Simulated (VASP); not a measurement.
Computed with PBEsol GGA, VASP's PBE PAW potentials (set 64) (plane waves; VASP 6.6.1).

Gaps are without spin-orbit coupling.

```
Item                                                  Result
---------------------------------------------  -------------
volume per atom                                22.68 Å³/atom
band gap (over mesh and band path)                   0.67 eV
smallest direct gap (over mesh and band path)        0.67 eV
```

Task: Which relaxed crystal gives these values?
A) BaGaGeH, P3m1 (156)
B) SiC, P6_3mc (186)
C) InGaP2, R3m (160)
D) TlF, Pbcm (57)

Result: C, InGaP2, R3m (160)
